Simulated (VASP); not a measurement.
Level of theory: LDA (Ceperley-Alder, Perdew-Zunger), VASP's LDA PAW potentials (set 64) (plane waves; VASP).

VASP ran on this input.

**POSCAR**
```
Sr(CdP)2
1
    4.2690417768     0.0000000000     0.0000000000
   -2.1345208884     3.6970985645     0.0000000000
    0.0000000000     0.0000000000     7.0751279710
Sr Cd P
1 2 2
Direct
  0.0000000000   1.0000000000   0.0000000000
  0.3333330000   0.6666670000   0.6345672497
  0.6666670000   0.3333330000   0.3654327503
  0.6666670000   0.3333330000   0.7501627848
  0.3333330000   0.6666670000   0.2498372152
```

### KPOINTS
```
Automatic
0
Gamma
6 6 3
0 0 0
```

### INCAR
```
# general
SYSTEM  = Sr(CdP)2
PREC    = Accurate
ENCUT   = 400   # plane-wave cut-off (eV)
LREAL   = .FALSE.
LASPH   = .TRUE.

# electronic loop
EDIFF   = 1E-6
NELM    = 100   # most electronic steps
ALGO    = Normal
LMAXMIX = 4

# smearing
ISMEAR  = 0   # Gaussian
SIGMA   = 0.05   # width (eV)

# ions
IBRION  = 2   # conjugate gradients
NSW     = 60   # most ionic steps
ISIF    = 3
EDIFFG  = -0.02

# output
LWAVE   = .FALSE.
LCHARG  = .FALSE.
```

POTCAR, in this order: Sr_sv Cd P (LDA.64 set). Program: vasp_std.

Output

**OUTCAR**
```
 ion  position               nearest neighbor table
   1  0.000  0.000  0.000-   4 3.03   5 3.03   5 3.03   4 3.03   4 3.03   5 3.03   2 3.57   3 3.57
                             2 3.57   3 3.57   2 3.57   3 3.57
   2  0.333  0.667  0.635-   4 2.60   4 2.60   4 2.60   5 2.72   3 3.11   3 3.11   3 3.11   1 3.57
                             1 3.57   1 3.57
   3  0.667  0.333  0.365-   5 2.60   5 2.60   5 2.60   4 2.72   2 3.11   2 3.11   2 3.11   1 3.57
                             1 3.57   1 3.57
   4  0.667  0.333  0.750-   2 2.60   2 2.60   2 2.60   3 2.72   1 3.03   1 3.03   1 3.03
   5  0.333  0.667  0.250-   3 2.60   3 2.60   3 2.60   2 2.72   1 3.03   1 3.03   1 3.03
  LATTYP: Found a hexagonal cell.
 ALAT       =     4.2690417768
 C/A-ratio  =     1.6573105490
 Subroutine PRICEL returns:
 Original cell was already a primitive cell.
 Subroutine GETGRP returns: Found 12 space group operations
The static configuration has the point symmetry D_3d.
The dynamic configuration has the point symmetry D_3d.
 Subroutine INISYM returns: Found 12 space group operations
 Subroutine IBZKPT returns following result:
 Found     17 irreducible k-points:

 Following reciprocal coordinates:
            Coordinates               Weight
  0.000000  0.000000  0.000000      1.000000
  0.166667  0.000000  0.000000      6.000000
  0.333333  0.000000  0.000000      6.000000
  0.500000  0.000000  0.000000      3.000000
  0.166667  0.166667  0.000000      6.000000
  0.333333  0.166667  0.000000     12.000000
  0.333333  0.333333  0.000000      2.000000
  0.000000  0.000000  0.333333      2.000000
  0.166667  0.000000  0.333333      6.000000
  0.000000  0.166667  0.333333      6.000000
  0.333333  0.000000  0.333333      6.000000
  0.000000  0.333333  0.333333      6.000000
  0.500000  0.000000  0.333333      6.000000
  0.166667  0.166667  0.333333     12.000000
  0.333333  0.166667  0.333333     12.000000
 -0.166667  0.500000  0.333333     12.000000
  0.333333  0.333333  0.333333      4.000000
...
```

File OSZICAR:
```
       N       E                     dE             d eps       ncg     rms          rms(c)
DAV:   1     0.252273859714E+03    0.25227E+03   -0.18959E+04   884   0.130E+03
DAV:   2    -0.793800858906E+01   -0.26021E+03   -0.25405E+03   956   0.341E+02
DAV:   3    -0.216512156797E+02   -0.13713E+02   -0.13659E+02  1236   0.757E+01
DAV:   4    -0.219596378983E+02   -0.30842E+00   -0.30815E+00  1392   0.852E+00
DAV:   5    -0.219628581792E+02   -0.32203E-02   -0.32196E-02  1198   0.800E-01    0.239E+01
DAV:   6    -0.201663849322E+02    0.17965E+01   -0.64808E+00  1052   0.216E+01    0.143E+01
DAV:   7    -0.201476749356E+02    0.18710E-01   -0.16215E+00   980   0.642E+00    0.457E+00
DAV:   8    -0.201236383883E+02    0.24037E-01   -0.18404E-01   978   0.366E+00    0.101E+00
DAV:   9    -0.201225608041E+02    0.10776E-02   -0.18473E-02  1086   0.130E+00    0.291E-01
DAV:  10    -0.201223910904E+02    0.16971E-03   -0.11589E-03  1306   0.197E-01    0.110E-01
DAV:  11    -0.201223759742E+02    0.15116E-04   -0.18058E-04  1078   0.103E-01    0.450E-02
DAV:  12    -0.201223776547E+02   -0.16805E-05   -0.18694E-05  1248   0.266E-02    0.250E-02
DAV:  13    -0.201223789024E+02   -0.12477E-05   -0.28500E-06   776   0.996E-03    0.690E-03
DAV:  14    -0.201223789021E+02    0.25921E-09   -0.45366E-07   506   0.357E-03
   1 F= -.20122379E+02 E0= -.20122379E+02  d E =-.201224E+02
       N       E                     dE             d eps       ncg     rms          rms(c)
DAV:   1    -0.201245624527E+02   -0.21836E-02   -0.89560E-02   898   0.240E+00    0.286E-01
DAV:   2    -0.201232579860E+02    0.13045E-02   -0.54701E-03  1088   0.806E-01    0.130E-01
DAV:   3    -0.201230596844E+02    0.19830E-03   -0.45380E-04  1098   0.166E-01    0.948E-02
DAV:   4    -0.201230121390E+02    0.47545E-04   -0.11467E-04  1306   0.621E-02    0.433E-02
DAV:   5    -0.201230073214E+02    0.48176E-05   -0.29461E-05  1420   0.479E-02    0.225E-02
DAV:   6    -0.201230076828E+02   -0.36147E-06   -0.51937E-06  1088   0.211E-02
   2 F= -.20123008E+02 E0= -.20123008E+02  d E =-.628781E-03
       N       E                     dE             d eps       ncg     rms          rms(c)
DAV:   1    -0.201231351326E+02   -0.12781E-03   -0.45914E-03   908   0.542E-01    0.652E-02
DAV:   2    -0.201230674198E+02    0.67713E-04   -0.27994E-04  1090   0.184E-01    0.297E-02
DAV:   3    -0.201230573836E+02    0.10036E-04   -0.23399E-05  1104   0.378E-02    0.218E-02
DAV:   4    -0.201230549791E+02    0.24045E-05   -0.57704E-06  1150   0.141E-02    0.984E-03
DAV:   5    -0.201230546901E+02    0.28898E-06   -0.13335E-06   508   0.118E-02
   3 F= -.20123055E+02 E0= -.20123055E+02  d E =-.675788E-03
       N       E                     dE             d eps       ncg     rms          rms(c)
DAV:   1    -0.201233955970E+02   -0.34062E-03   -0.18566E-02   890   0.110E+00    0.131E-01
DAV:   2    -0.201231247178E+02    0.27088E-03   -0.11262E-03  1084   0.367E-01    0.591E-02
DAV:   3    -0.201230838206E+02    0.40897E-04   -0.94312E-05  1096   0.757E-02    0.430E-02
DAV:   4    -0.201230741808E+02    0.96398E-05   -0.23576E-05  1302   0.282E-02    0.197E-02
DAV:   5    -0.201230731662E+02    0.10146E-05   -0.59993E-06  1216   0.219E-02    0.102E-02
DAV:   6    -0.201230732267E+02   -0.60552E-07   -0.10573E-06   518   0.966E-03
   4 F= -.20123073E+02 E0= -.20123073E+02  d E =-.694325E-03
       N       E                     dE             d eps       ncg     rms          rms(c)
DAV:   1    -0.201246700261E+02   -0.15969E-02   -0.94691E-02   884   0.231E+00    0.336E-01
DAV:   2    -0.201235618793E+02    0.11081E-02   -0.48192E-03  1052   0.735E-01    0.959E-02
DAV:   3    -0.201234203196E+02    0.14156E-03   -0.40022E-04  1002   0.165E-01    0.799E-02
DAV:   4    -0.201233924659E+02    0.27854E-04   -0.89557E-05  1306   0.639E-02    0.327E-02
DAV:   5    -0.201233909855E+02    0.14804E-05   -0.19677E-05  1368   0.431E-02    0.199E-02
DAV:   6    -0.201233913471E+02   -0.36164E-06   -0.27974E-06   850   0.145E-02
   5 F= -.20123391E+02 E0= -.20123391E+02  d E =-.318120E-03
```

File OUTCAR:
```
------------------------ aborting loop because EDIFF is reached ----------------------------------------
  FORCE on cell =-STRESS in cart. coord.  units (eV):
  Direction    XX          YY          ZZ          XY          YZ          ZX
  --------------------------------------------------------------------------------------
  Total        0.0798415      0.0798415      0.0567578      0.0000000      0.0000000      0.0000000
  in kB        1.1472315      1.1472314      0.8155456      0.0000000      0.0000000      0.0000000
  external PRESSURE =       1.0366695 kB  Pullay stress =       0.0000000 kB
  volume of cell :      111.50
      direct lattice vectors                 reciprocal lattice vectors
     4.262588738 -0.000000000  0.000000000     0.234599222  0.135445926  0.000000000
    -2.131294369  3.691510069 -0.000000000     0.000000000  0.270891852  0.000000000
     0.000000000  0.000000000  7.086154038     0.000000000  0.000000000  0.141120274
  FREE ENERGIE OF THE ION-ELECTRON SYSTEM (eV)
  ---------------------------------------------------
  free  energy   TOTEN  =       -20.1233913471 eV

  energy  without entropy=      -20.1233913471  energy(sigma->0) =      -20.12339135

 reached required accuracy - stopping structural energy minimisation
```
(Selected blocks of OUTCAR.)

CONTCAR:
```
Sr(CdP)2
   1.00000000000000
     4.2625887378763689   -0.0000000000000000    0.0000000000000000
    -2.1312943689381845    3.6915100691513758   -0.0000000000000000
     0.0000000000000000    0.0000000000000000    7.0861540381712897
  Sr              Cd              P
     1     2     2
Direct
     0.0000000000000000    0.0000000000000000    0.0000000000000000
     0.3333330000000032    0.6666669999999968    0.6350901755127901
     0.6666669999999968    0.3333330000000032    0.3649098244872099
     0.6666669999999968    0.3333330000000032    0.7489338527400631
     0.3333330000000032    0.6666669999999968    0.2510661472599370
```

The structure comes from a computed database's Cd2SrP2 entry (P-3m1); how it stands against other phases isn't given here. This run relaxes it. Symmetry was kept, so distortions that lower it aren't found. The start is the result of an earlier pass.
